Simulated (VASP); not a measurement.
Set up this calculation in VASP 6.6.1, as the native input.

```
Task                   : relaxation of cell and atoms
Functional             : PBEsol
Potentials or basis    : VASP PAW PBE potentials, release 64 (Ga_d, N, P)
Cutoff                 : 600 eV
k mesh                 : 5 × 4 × 4
Occupations            : gaussian, width 0.02 eV
Spin                   : no spin polarisation
Further INCAR settings : ALGO = Normal; EDIFF = 1e-06; IBRION = 2; EDIFFG = -0.01; NSW = 40; ISIF = 3
```

The structure of Ga2PN lies in POSCAR:

```
Ga2PN
1.0
   -2.4896565500     -4.9793131000     -2.4896565500
   -4.9793131000      2.4896565500      2.4896565500
    0.0000000000      4.9793131000     -4.9793131000
Ga N P
8 4 4
Direct
    0.5000000000      0.2500000000      0.8750000000
    0.5000000000      0.2500000000      0.3750000000
    0.0000000000      0.0000000000      0.5000000000
    0.0000000000      0.0000000000      0.0000000000
    0.5000000000      0.7500000000      0.6250000000
    0.0000000000      0.5000000000      0.7500000000
    0.5000000000      0.7500000000      0.1250000000
    0.0000000000      0.5000000000      0.2500000000
    0.8750000000      0.3125000000      0.9687500000
    0.8750000000      0.3125000000      0.4687500000
    0.3750000000      0.0625000000      0.5937500000
    0.3750000000      0.0625000000      0.0937500000
    0.8750000000      0.8125000000      0.7187500000
    0.3750000000      0.5625000000      0.8437500000
    0.8750000000      0.8125000000      0.2187500000
    0.3750000000      0.5625000000      0.3437500000
```

The cell comes from a database or a generator and needn't be the stable form of this composition.

One way to write it, as run:

INCAR

```
ALGO = Normal
EDIFF = 1E-6
EDIFFG = -0.01
ENCUT = 600
GGA = PS
IBRION = 2
ISIF = 3
ISMEAR = 0
KPAR = 8
LASPH = True
LCHARG = False
LREAL = False
LWAVE = False
NELM = 80
NSW = 40
PREC = Accurate
SIGMA = 0.02
```

KPOINTS

```
k-points
0
Gamma
  5 4 4
```

Potentials or basis: VASP PAW PBE potentials, release 64 (Ga_d, N, P).

Run with:

```console
$ cat potpaw_PBE.64/Ga_d/POTCAR potpaw_PBE.64/N/POTCAR potpaw_PBE.64/P/POTCAR > POTCAR
$ mpirun -np 8 vasp_std > vasp.out
```

It gave:

```json
{
 "Relaxed volume": "15.25 Å³/atom",
 "Relaxed cell": "a = 6.049 Å, b = 6.103 Å, c = 7.025 Å, α = 90.00°, β = 106.88°, γ = 100.19°",
 "Space group after relaxing (to 0.05 Å)": "Cm (No. 8)",
 "Energy gained by relaxing": "288.6 meV/atom",
 "Ionic steps": "24",
 "Pressure after relaxing": "0.0 GPa",
 "Largest force after relaxing": "0.009 eV/Å",
 "Band gap on the k mesh": "0.22 eV"
}
```

Caveat: the PAW data sets were made with another functional, which shifts forces and pressure a little; an odd mesh through Γ misses points on the zone boundary, where band edges often lie.

Run time: 31 min on 8 MPI ranks on Intel(R) Xeon(R) 6975P-C (Granite Rapids), on a shared host, peak memory 0.96 GiB a rank.
